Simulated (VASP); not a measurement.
# A VASP study of CsNaIBr (rev-vdW-DF2): structure first, properties next, part 3 of 6

Wanted: the relaxed cell of CsNaIBr and its properties. The cell is invented: it takes the structure of a Materials Project entry for CsI (space group 225 there), with some of its atoms replaced by other elements, volume scaled by an estimate. It may not be a known or stable phase.

VASP 6.6.1, plane waves and PAW; the level of theory is named at each step.

So far, gap on the k-mesh (eV): step 2 (rough relaxation of the start cell) 3.20; step 3 (relaxing cell and atoms (rev-vdW-DF2)) 3.21; step 4 (density, ELF and potential (rev-vdW-DF2)) 3.21. The relaxed cell has a = 4.860, c = 7.290 Å (conventional setting).

## 5. Bands along the symmetry lines (rev-vdW-DF2)

Level of this step: rev-vdW-DF2; plane waves and PAW (Cs_sv, I, Br, Na_pv); invented cell (VASP).

Levels along the symmetry lines show where the bands peak and cross; KPOINTS_OPT computes them in the converged potential.

INCAR reads:

```
SYSTEM = CsNaIBr
PREC = Accurate
ENCUT = 400
EDIFF = 1E-06
NELM = 100
ISMEAR = -1
SIGMA = 0.05
LREAL = .FALSE.
ALGO = Normal
GGA = MK
AGGAC = 0
LUSE_VDW = .TRUE.
PARAM1 = 0.1234
PARAM2 = 0.711357
ZAB_VDW = -1.8867
LASPH = .TRUE.
NBANDS = 29
LORBIT = 11
LWAVE = .FALSE.
LCHARG = .FALSE.
KPAR = 2
```

POSCAR reads:

```
CsNaIBr
1.0
    4.8599419625      0.0000000000      0.0000000000
    0.0000000000      4.8599419625      0.0000000000
    0.0000000000      0.0000000000      7.2899834266
Cs I Br Na
1 1 1 1
Direct
    0.0000000000      0.0000000000      0.0000000000
    0.0000000000      0.0000000000      0.5000000000
    0.5000000000      0.5000000000      0.0000000000
    0.5000000000      0.5000000000      0.5000000000
```

KPOINTS reads:

```
Automatic mesh
0
Gamma
5 5 3
0 0 0
```

KPOINTS_OPT reads:

```
Line mode
16
Line-mode
Reciprocal
  0.00000000   0.00000000   0.00000000 GAMMA
  0.00000000   0.50000000   0.00000000 X

  0.00000000   0.50000000   0.00000000 X
  0.50000000   0.50000000   0.00000000 M

  0.50000000   0.50000000   0.00000000 M
  0.00000000   0.00000000   0.00000000 GAMMA

  0.00000000   0.00000000   0.00000000 GAMMA
  0.00000000   0.00000000   0.50000000 Z

  0.00000000   0.00000000   0.50000000 Z
  0.00000000   0.50000000   0.50000000 R

  0.00000000   0.50000000   0.50000000 R
  0.50000000   0.50000000   0.50000000 A

  0.50000000   0.50000000   0.50000000 A
  0.00000000   0.00000000   0.50000000 Z

  0.00000000   0.50000000   0.00000000 X
  0.00000000   0.50000000   0.50000000 R

  0.50000000   0.50000000   0.00000000 M
  0.50000000   0.50000000   0.50000000 A
```

The projector-augmented-wave data sets are Cs_sv, I, Br and Na_pv (PBE family, release 64).

Run with:

```
mpirun -np 2 vasp_std
```

Log:

```text
[... set-up lines as in an earlier step ...]
 entering main loop
       N       E                     dE             d eps       ncg     rms          rms(c)
DAV:   1     0.202141025902E+03    0.20214E+03   -0.10692E+04   696   0.729E+02
DAV:   2     0.176750121380E+02   -0.18447E+03   -0.16936E+03   827   0.184E+02
DAV:   3    -0.352624289767E+01   -0.21201E+02   -0.21076E+02   902   0.675E+01
DAV:   4    -0.398085022841E+01   -0.45461E+00   -0.45425E+00   851   0.112E+01
DAV:   5    -0.398883363084E+01   -0.79834E-02   -0.79830E-02   901   0.145E+00    0.241E+00
DAV:   6    -0.357422514649E+01    0.41461E+00   -0.43600E-01   823   0.236E+00    0.139E+00
DAV:   7    -0.348650475800E+01    0.87720E-01   -0.23088E-01   936   0.169E+00    0.879E-01
DAV:   8    -0.347277349083E+01    0.13731E-01   -0.29678E-02   860   0.848E-01    0.174E-01
DAV:   9    -0.347142794354E+01    0.13455E-02   -0.45564E-03   878   0.260E-01    0.167E-01
DAV:  10    -0.347075915436E+01    0.66879E-03   -0.58428E-04   860   0.119E-01    0.327E-02
DAV:  11    -0.347041535224E+01    0.34380E-03   -0.51364E-04   889   0.114E-01    0.239E-02
DAV:  12    -0.347044641941E+01   -0.31067E-04   -0.21032E-04   794   0.470E-02    0.227E-02
DAV:  13    -0.347044491742E+01    0.15020E-05   -0.12645E-05   902   0.141E-02    0.144E-02
DAV:  14    -0.347044452848E+01    0.38894E-06   -0.12258E-06   672   0.494E-03
   1 F= -.34704445E+01 E0= -.34704445E+01  d E =-.108582E-09
 Start KPOINTS_OPT (optional k-point list driver)
k-point batch [1-12\144]
       N       E                     dE             ncg
DAV:   1    -0.993302943516E+03   -0.36770E+04      696
DAV:   2    -0.321013258657E+04   -0.22168E+04      840
DAV:   3    -0.345935010445E+04   -0.24922E+03      897
DAV:   4    -0.346448861851E+04   -0.51385E+01      799
DAV:   5    -0.346459150265E+04   -0.10288E+00      901
DAV:   6    -0.346459446476E+04   -0.29621E-02      860
DAV:   7    -0.346459452682E+04   -0.62059E-04      917
DAV:   8    -0.346459452819E+04   -0.13659E-05      621
DAV:   9    -0.346459452827E+04   -0.75762E-07      488
[...]
k-point batch [133-144\144]
       N       E                     dE             ncg
DAV:   1    -0.131119389596E+04   -0.10424E+05      736
DAV:   2    -0.326962047624E+04   -0.19584E+04      810
DAV:   3    -0.348784691720E+04   -0.21823E+03      931
DAV:   4    -0.349220257700E+04   -0.43557E+01      846
DAV:   5    -0.349229325457E+04   -0.90678E-01      908
DAV:   6    -0.349229657123E+04   -0.33167E-02      902
DAV:   7    -0.349229667355E+04   -0.10232E-03      948
DAV:   8    -0.349229667574E+04   -0.21925E-05      758
DAV:   9    -0.349229667585E+04   -0.10602E-06      548
```

Run time: 2.3 min. Hardware: 2 MPI ranks of Intel Xeon Platinum 8259CL at 2.50GHz (Skylake/Cascade Lake), shared host; peak memory 0.99 GiB.

OUTCAR, selected parts (step 5):

```text
   k-points           NKPTS =     12   k-points in BZ     NKDIM =     12   number of bands    NBANDS=     29

   NELECT =      30.0000    total number of electrons

 E-fermi :   0.2922

 k-point     1 :       0.0000    0.0000    0.0000
  band No.  band energies     occupation
    ...
     11      -1.1752      2.00000
     12      -1.1752      2.00000
     13      -0.8746      2.00000
     14      -0.8626      2.00000
     15      -0.8626      2.00000
     16       2.3565      0.00000
     17       4.2241      0.00000
     18       5.3132      0.00000
     19       5.9750      0.00000
     20       5.9750      0.00000
    ...

Total vdW correction in eV:      6.9493540

  Total        0.0152237      0.0152237      0.0199677      0.0000000      0.0000000      0.0000000
  in kB        0.1416587      0.1416587      0.1858017      0.0000000      0.0000000      0.0000000
  external PRESSURE =       0.1563730 kB  Pullay stress =       0.0000000 kB

  FREE ENERGIE OF THE ION-ELECTRON SYSTEM (eV)
  ---------------------------------------------------
  free  energy   TOTEN  =        -3.4704445285 eV

  energy  without entropy=       -3.4704445284  energy(sigma->0) =       -3.47044453

Total vdW correction in eV:      6.9494127

[... 9 parts as in an earlier step ...]

[... 8 further parts left out ...]
```

Spin-orbit coupling is off here; with elements this heavy it splits and shifts levels by tenths of an eV or more.

This step gave:

```yaml
bands: 29
fermi_energy: 0.2922 eV
pressure: 0.01564 GPa
least_gap_on_mesh_and_path: 3.189 eV
least_direct_gap_on_mesh_and_path: 3.219 eV
valence_top_at_k: 0.5, 0.5, 0
```

The electronic bands at the labelled points (eV, zero at the valence-band top; v1 is the highest filled band, c1 the lowest empty one):

| point | v4 | v3 | v2 | v1 | c1 | c2 | c3 | c4 |
| --- | --- | --- | --- | --- | --- | --- | --- | --- |
| Γ | -0.34 | -0.04 | -0.03 | -0.03 | 3.19 | 5.06 | 6.15 | 6.81 |
| 0.47 of the way | -0.47 | -0.35 | -0.24 | -0.07 | 4.00 | 5.76 | 6.14 | 6.73 |
| X | -0.68 | -0.61 | -0.23 | -0.11 | 5.44 | 5.68 | 5.76 | 7.12 |
| 0.47 of the way | -0.62 | -0.44 | -0.34 | -0.06 | 4.84 | 5.39 | 5.81 | 6.36 |
| M | -0.55 | -0.01 | -0.01 | 0.00 | 4.07 | 5.03 | 5.03 | 7.16 |
| 0.53 of the way | -0.69 | -0.67 | -0.06 | -0.06 | 4.52 | 5.77 | 6.24 | 6.44 |
| Γ | -0.34 | -0.04 | -0.03 | -0.03 | 3.19 | 5.06 | 6.15 | 6.81 |
| 0.53 of the way | -0.35 | -0.35 | -0.04 | -0.04 | 3.59 | 5.16 | 5.85 | 6.61 |
| Z | -0.36 | -0.36 | -0.05 | -0.05 | 4.00 | 5.28 | 5.40 | 6.33 |
| 0.47 of the way | -0.40 | -0.37 | -0.32 | -0.31 | 4.62 | 5.56 | 6.06 | 6.61 |
| R | -0.60 | -0.57 | -0.39 | -0.26 | 5.31 | 5.39 | 6.59 | 7.29 |
| 0.47 of the way | -0.68 | -0.44 | -0.41 | -0.35 | 5.45 | 5.71 | 6.07 | 6.60 |
| A | -0.60 | -0.58 | -0.04 | -0.04 | 4.70 | 6.17 | 6.17 | 6.75 |
| 0.47 of the way | -0.80 | -0.56 | -0.36 | -0.08 | 5.42 | 5.77 | 6.45 | 6.49 |
| Z | -0.36 | -0.36 | -0.05 | -0.05 | 4.00 | 5.28 | 5.40 | 6.33 |
| jump to X | -0.68 | -0.61 | -0.23 | -0.11 | 5.44 | 5.68 | 5.76 | 7.12 |
| 0.47 of the way | -0.61 | -0.53 | -0.35 | -0.25 | 5.39 | 5.43 | 6.24 | 7.41 |
| R | -0.60 | -0.57 | -0.39 | -0.26 | 5.31 | 5.39 | 6.59 | 7.29 |
| jump to M | -0.55 | -0.01 | -0.01 | 0.00 | 4.07 | 5.03 | 5.03 | 7.16 |
| 0.53 of the way | -0.58 | -0.33 | -0.03 | -0.03 | 4.37 | 5.47 | 5.47 | 7.38 |
| A | -0.60 | -0.58 | -0.04 | -0.04 | 4.70 | 6.17 | 6.17 | 6.75 |

Of the projections kept (Cs, I, Br, Na), the largest for each band there; the rest of the weight can lie on other orbitals:

| point | v4 | v3 | v2 | v1 | c1 | c2 | c3 | c4 |
| --- | --- | --- | --- | --- | --- | --- | --- | --- |
| Γ | I 0.91 | I 0.69 | Br 0.88 | Br 0.88 | Na 0.54 | Cs 0.77 | Cs 0.36 | Cs 0.74 |
| X | Br 0.99 | Br 0.97 | I 1.00 | I 0.88 | I 0.46 | Br 0.46 | I 0.47 | Cs 0.59 |
| M | Br 1.00 | Br 0.84 | Br 0.84 | I 0.89 | Na 0.80 | Cs 0.70 | Cs 0.70 | Cs 0.64 |
| Γ | I 0.91 | I 0.69 | Br 0.88 | Br 0.88 | Na 0.54 | Cs 0.77 | Cs 0.36 | Cs 0.74 |
| Z | I 0.99 | I 0.99 | Br 0.92 | Br 0.92 | Na 0.48 | Cs 0.84 | I 0.32 | I 1.00 |
| R | Br 0.97 | I 0.66 | Br 0.79 | I 1.00 | I 0.55 | Na 0.29 | I 0.40 | Na 0.49 |

The path finds the gap of the mesh within 0.02 eV, so the mesh comes close to both band edges.

## 6. Density of states (rev-vdW-DF2)

A density of states needs more k-points than a total energy; ISMEAR = -5 takes tetrahedra, and LORBIT projects the states on the PAW spheres. The mesh is finer than in the run before.

Changes to INCAR since step 5:

```diff
@@ -5,3 +5,3 @@
 NELM = 100
-ISMEAR = -1
+ISMEAR = -5
 SIGMA = 0.05
@@ -21 +21,2 @@
 KPAR = 2
+NEDOS = 2001
```

POSCAR is that of step 5.

KPOINTS reads:

```
Automatic mesh
0
Gamma
7 7 5
0 0 0
```

Run with:

```
mpirun -np 2 vasp_std
```

Log:

```text
[... set-up lines as in an earlier step ...]
 entering main loop
       N       E                     dE             d eps       ncg     rms          rms(c)
DAV:   1     0.202472273316E+03    0.20247E+03   -0.10632E+04  1748   0.733E+02
DAV:   2     0.173089868817E+02   -0.18516E+03   -0.17069E+03  2067   0.182E+02
DAV:   3    -0.352947314039E+01   -0.20838E+02   -0.20715E+02  2223   0.663E+01
DAV:   4    -0.398071754422E+01   -0.45124E+00   -0.45084E+00  2085   0.111E+01
DAV:   5    -0.398957417246E+01   -0.88566E-02   -0.88562E-02  2297   0.152E+00    0.241E+00
DAV:   6    -0.357509286015E+01    0.41448E+00   -0.43784E-01  2148   0.236E+00    0.139E+00
DAV:   7    -0.348727266978E+01    0.87820E-01   -0.23035E-01  2257   0.170E+00    0.878E-01
DAV:   8    -0.347364719727E+01    0.13625E-01   -0.29146E-02  2187   0.841E-01    0.157E-01
DAV:   9    -0.347228284151E+01    0.13644E-02   -0.43974E-03  2198   0.257E-01    0.174E-01
DAV:  10    -0.347162619876E+01    0.65664E-03   -0.53783E-04  2192   0.117E-01    0.331E-02
DAV:  11    -0.347128186885E+01    0.34433E-03   -0.50197E-04  2238   0.113E-01    0.301E-02
DAV:  12    -0.347131271736E+01   -0.30849E-04   -0.20900E-04  1971   0.465E-02    0.215E-02
DAV:  13    -0.347131159234E+01    0.11250E-05   -0.14536E-05  2283   0.152E-02    0.169E-02
DAV:  14    -0.347131092490E+01    0.66744E-06   -0.13244E-06  1651   0.529E-03
   1 F= -.34713109E+01 E0= -.34713109E+01  d E =0.000000E+00
```

It took 86 s on 2 MPI ranks; peak memory 1.1 GiB; 2.8 min of CPU time.

From OUTCAR (step 6):

```text
   k-points           NKPTS =     30   k-points in BZ     NKDIM =     30   number of bands    NBANDS=     29

   NELECT =      30.0000    total number of electrons

 E-fermi :  -0.8277

 k-point     1 :       0.0000    0.0000    0.0000
  band No.  band energies     occupation
    ...
     11      -1.1761      2.00000
     12      -1.1761      2.00000
     13      -0.8752      2.00000
     14      -0.8624      2.00000
     15      -0.8624      2.00000
     16       2.3562      0.00000
     17       4.2242      0.00000
     18       5.3132      0.00000
     19       5.9750      0.00000
     20       5.9750      0.00000
    ...

Total vdW correction in eV:      6.9491761

  Total        0.0123336      0.0123336      0.0071071      0.0000000      0.0000000      0.0000000
  in kB        0.1147653      0.1147653      0.0661327      0.0000000      0.0000000      0.0000000
  external PRESSURE =       0.0985544 kB  Pullay stress =       0.0000000 kB

  FREE ENERGIE OF THE ION-ELECTRON SYSTEM (eV)
  ---------------------------------------------------
  free  energy   TOTEN  =        -3.4713109249 eV

  energy  without entropy=       -3.4713109249  energy(sigma->0) =       -3.47131092

Total vdW correction in eV:      6.9492461

[... 7 parts as in an earlier step ...]

[... 10 further parts left out ...]
```

This step gave:

```
irreducible k-points : 30
free energy (TOTEN)  : -3.471 eV
Fermi energy         : -0.8277 eV
pressure             : 0.009855 GPa
valence top at k     : 0.4286, 0.4286, 0
gap on the k-mesh    : 3.200 eV
```

The density of states has structure finer than the step of the table below, so its rows give means over 1 eV, whole bins alone (the curve runs from -12.0 to 7.66 eV). Peaks (eV: height): total -10.5: 17.2, -6.0: 22.4, -0.8: 11.8, -0.5: 16.8; Br p -0.8: 2.78, -0.5: 4.97, -0.1: 4.91; I p -1.1: 1.66, -0.8: 2.81, -0.5: 3.79, -0.3: 3.63; Na s -1.2: 0.0619, 4.8: 0.247, 6.1: 0.12, 7.0: 0.0472; Cs p -6.0: 16.9.

States under -12.0 eV and over 7.7 eV are left out. The density of states by energy, zero at the valence-band top; means over each step; values in states/eV/cell:

| energy (eV) | total | Br p | I p | Na s | Cs p | Cs d | I s |
| --- | --- | --- | --- | --- | --- | --- | --- |
| -11 | 1.30 | 0 | 1.1e-5 | 3.0e-4 | 0.00475 | 2.0e-4 | 0.963 |
| -10 | 0.696 | 0 | 8.0e-6 | 8.4e-5 | 0.00231 | 1.1e-4 | 0.510 |
| -9 | 0 | 0 | 0 | 0 | 0 | 0 | 0 |
| -8 | 0 | 0 | 0 | 0 | 0 | 0 | 0 |
| -7 | 0 | 0 | 0 | 0 | 0 | 0 | 0 |
| -6 | 6.02 | 0.0378 | 0.0139 | 0 | 4.24 | 1.7e-4 | 0.0170 |
| -5 | 0 | 0 | 0 | 0 | 0 | 0 | 0 |
| -4 | 0 | 0 | 0 | 0 | 0 | 0 | 0 |
| -3 | 0 | 0 | 0 | 0 | 0 | 0 | 0 |
| -2 | 0.0261 | 0.00230 | 0.00795 | 5.0e-4 | 2.6e-5 | 5.5e-5 | 0 |
| -1 | 5.94 | 1.35 | 1.47 | 0.0261 | 0.0512 | 0.0201 | 0.00327 |
| 0 | 6.06 | 1.90 | 1.34 | 9.5e-4 | 0.187 | 0.0224 | 6.6e-4 |
| 1 | 0 | 0 | 0 | 0 | 0 | 0 | 0 |
| 2 | 0 | 0 | 0 | 0 | 0 | 0 | 0 |
| 3 | 0.0118 | 1.4e-4 | 2.8e-4 | 0.00130 | 0 | 0 | 7.0e-4 |
| 4 | 0.502 | 0.0117 | 0.0212 | 0.0593 | 0.00136 | 5.6e-4 | 0.0219 |
| 5 | 1.88 | 0.0324 | 0.0746 | 0.165 | 0.00876 | 0.0425 | 0.0319 |
| 6 | 3.82 | 0.115 | 0.129 | 0.0620 | 0.0232 | 0.233 | 0.0204 |
| 7 | 4.15 | 0.0941 | 0.102 | 0.0326 | 0.0242 | 0.338 | 0.0240 |

The gap on this mesh is 3.20 eV. In the top eV of the valence band the largest shares in the PAW spheres are Br p 30 % and I p 22 %. The rest lies in smaller channels or between the spheres.

## 7. Independent-particle dielectric function (rev-vdW-DF2)

LOPTICS sums transitions from filled to empty bands. NBANDS is raised for it.

Changes to INCAR since step 6:

```diff
@@ -5,3 +5,3 @@
 NELM = 100
-ISMEAR = -5
+ISMEAR = -1
 SIGMA = 0.05
@@ -16,3 +16,3 @@
 LASPH = .TRUE.
-NBANDS = 29
+NBANDS = 47
 LORBIT = 11
@@ -21,2 +21,4 @@
 KPAR = 2
-NEDOS = 2001
+LOPTICS = .TRUE.
+NEDOS = 1500
+CSHIFT = 0.1
```

POSCAR is that of step 6.

KPOINTS is that of step 6.

Run with:

```
mpirun -np 2 vasp_std
```

Log:

```text
[... set-up lines as in an earlier step ...]
 entering main loop
       N       E                     dE             d eps       ncg     rms          rms(c)
DAV:   1     0.202196389919E+03    0.20220E+03   -0.97596E+03  2820   0.451E+02
DAV:   2     0.170269574011E+02   -0.18517E+03   -0.16920E+03  3091   0.130E+02
DAV:   3    -0.359127205727E+01   -0.20618E+02   -0.20338E+02  3434   0.479E+01
DAV:   4    -0.398212605091E+01   -0.39085E+00   -0.39051E+00  3401   0.724E+00
DAV:   5    -0.398955875414E+01   -0.74327E-02   -0.74323E-02  3541   0.953E-01    0.241E+00
DAV:   6    -0.357425004802E+01    0.41531E+00   -0.21808E-01  3466   0.145E+00    0.132E+00
DAV:   7    -0.348713871508E+01    0.87111E-01   -0.16030E-01  3745   0.109E+00    0.915E-01
DAV:   8    -0.347382169332E+01    0.13317E-01   -0.23152E-02  3408   0.543E-01    0.187E-01
DAV:   9    -0.347211737365E+01    0.17043E-02   -0.35896E-03  3618   0.173E-01    0.196E-01
DAV:  10    -0.347156469010E+01    0.55268E-03   -0.59768E-04  3496   0.768E-02    0.368E-02
DAV:  11    -0.347128992298E+01    0.27477E-03   -0.19889E-04  3624   0.604E-02    0.247E-02
DAV:  12    -0.347131107100E+01   -0.21148E-04   -0.11293E-04  3310   0.255E-02    0.242E-02
DAV:  13    -0.347131094449E+01    0.12651E-06   -0.76435E-06  3385   0.840E-03
   1 F= -.34713109E+01 E0= -.34713109E+01  d E =-.731266E-10
 optical routines
 imaginary and real dielectric function
 recalculating local potential from charge density
 direction            1
 direction            2
 direction            3
```

Run time: 1.7 min. Hardware: 2 MPI ranks; peak memory 1.1 GiB; 3.3 min of CPU time.

OUTCAR, selected parts (step 7):

```text
   k-points           NKPTS =     30   k-points in BZ     NKDIM =     30   number of bands    NBANDS=     47

   NELECT =      30.0000    total number of electrons

 E-fermi :   0.2978

 k-point     1 :       0.0000    0.0000    0.0000
  band No.  band energies     occupation
    ...
     11      -1.1760      2.00000
     12      -1.1760      2.00000
     13      -0.8751      2.00000
     14      -0.8625      2.00000
     15      -0.8625      2.00000
     16       2.3563      0.00000
     17       4.2242      0.00000
     18       5.3132      0.00000
     19       5.9750      0.00000
     20       5.9750      0.00000
    ...

  Total        0.0047256      0.0047256      0.0004754      0.0000000      0.0000000     -0.0000000
  in kB        0.0439724      0.0439724      0.0044241      0.0000000      0.0000000     -0.0000000
  external PRESSURE =       0.0307896 kB  Pullay stress =       0.0000000 kB

  FREE ENERGIE OF THE ION-ELECTRON SYSTEM (eV)
  ---------------------------------------------------
  free  energy   TOTEN  =        -3.4713109445 eV

  energy  without entropy=       -3.4713109444  energy(sigma->0) =       -3.47131094

Total vdW correction in eV:      6.9492947

Total vdW correction in eV:      6.9492947

 plasma frequency squared (from intraband transitions) (eV^2)
  --------------------------------------------------------------------------------------
       0.000       0.000       0.000
       0.000       0.000       0.000
       0.000       0.000       0.000

[... 9 parts as in an earlier step ...]

[... 8 further parts left out ...]
```

These are independent-particle spectra without excitons or local fields, and fine structure depends on the mesh and on CSHIFT.

Numbers from this step:

```
SCF cycles   : 13
bands        : 47
Fermi energy : 0.2978 eV
pressure     : 0.003079 GPa
```

Imaginary dielectric function against photon energy; read off at these points:

| photon energy (eV) | xx | zz |
| --- | --- | --- |
| 0.00 | 0 | 0 |
| 0.50 | 0.00506 | 0.00466 |
| 1.00 | 0.0107 | 0.00980 |
| 1.50 | 0.0177 | 0.0161 |
| 2.00 | 0.0276 | 0.0249 |
| 2.50 | 0.0443 | 0.0397 |
| 3.00 | 0.0980 | 0.0943 |
| 3.50 | 0.391 | 0.367 |
| 4.00 | 1.03 | 0.701 |
| 4.50 | 1.70 | 1.06 |
| 5.00 | 2.03 | 1.69 |
| 5.50 | 3.79 | 2.25 |
| 5.93 | 3.92 | 3.42 |
| 6.00 | 3.84 | 3.62 |
| 6.50 | 3.25 | 4.40 |
| 7.00 | 2.70 | 5.27 |
| 7.50 | 3.35 | 3.86 |
| 7.86 | 4.44 | 4.34 |
| 8.00 | 4.33 | 4.53 |
| 8.50 | 3.00 | 1.95 |
| 9.00 | 2.89 | 1.23 |
| 9.50 | 1.99 | 1.79 |
| 10.00 | 1.51 | 1.68 |
| 10.50 | 1.29 | 0.955 |
| 11.00 | 1.13 | 1.01 |
| 11.50 | 1.86 | 1.49 |
| 12.00 | 1.76 | 1.94 |
| 12.50 | 1.60 | 2.08 |
| 13.00 | 1.50 | 1.98 |
| 13.50 | 1.82 | 2.31 |
| 13.69 | 1.82 | 2.52 |
| 14.00 | 2.15 | 2.17 |
| 14.50 | 1.42 | 1.17 |
| 15.00 | 1.40 | 1.12 |
| 15.50 | 1.00 | 1.00 |
| 16.00 | 1.16 | 0.806 |
| 16.50 | 0.752 | 0.719 |
| 17.00 | 0.617 | 0.649 |
| 17.50 | 0.373 | 0.418 |
| 18.00 | 0.310 | 0.439 |
| 18.50 | 0.278 | 0.325 |
| 19.00 | 0.284 | 0.210 |
| 19.50 | 0.177 | 0.138 |
| 20.00 | 0.119 | 0.145 |
| 20.50 | 0.113 | 0.151 |
| 21.00 | 0.119 | 0.0999 |
| 21.50 | 0.0704 | 0.0888 |
| 22.00 | 0.0718 | 0.0676 |
| 22.50 | 0.0711 | 0.0657 |
| 23.00 | 0.0791 | 0.0747 |
| 23.50 | 0.0859 | 0.0848 |
| 24.00 | 0.0647 | 0.0868 |
| 24.50 | 0.0280 | 0.0287 |

The real dielectric function by photon energy:

| photon energy (eV) | xx | zz |
| --- | --- | --- |
| 0 | 3.24 | 3.18 |
| 1 | 3.29 | 3.23 |
| 2 | 3.47 | 3.39 |
| 3 | 3.95 | 3.82 |
| 4 | 4.54 | 4.23 |
| 5 | 4.69 | 4.80 |
| 6 | 2.85 | 4.46 |
| 7 | 2.43 | 2.28 |
| 8 | 1.16 | 0.00720 |
| 9 | 0.224 | 0.647 |
| 10 | 0.336 | 0.0655 |
| 11 | 0.900 | 1.18 |
| 12 | 0.661 | 1.17 |
| 13 | 0.681 | 0.868 |
| 14 | 0.216 | -0.378 |
| 15 | -0.137 | -0.162 |
| 16 | -0.255 | -0.234 |
| 17 | -0.275 | -0.149 |
| 18 | 0.0594 | 0.0194 |
| 19 | 0.130 | 0.0761 |
| 20 | 0.272 | 0.295 |
| 21 | 0.372 | 0.369 |
| 22 | 0.468 | 0.459 |
| 23 | 0.512 | 0.514 |
| 24 | 0.531 | 0.529 |

The mean of ε2 over directions passes 5 % of its top at 3.36 eV, against a least direct gap of 3.22 eV on this mesh, so absorption sets in close to the direct gap.

[end of part 3 of 6]

[Lines on the potential files, build, host, timing and source positions are cut from VASP's logs without a mark.]

[Logs are printed without paths, hosts, clocks, repeated set-up lines and the standing remarks that a program may print on its own settings, such as how far it seeks lower states.]

[Hosts, paths, dates, database ids (printed as entryN), source tags and the programs' standing remarks are cut or masked in the printed files.]

[A measured line is paired with the nearest computed mode of its activity, which favours agreement.]

[In band tables of VASP the shares of atoms and orbitals are scaled to a sum of 1 inside the atoms' spheres.]
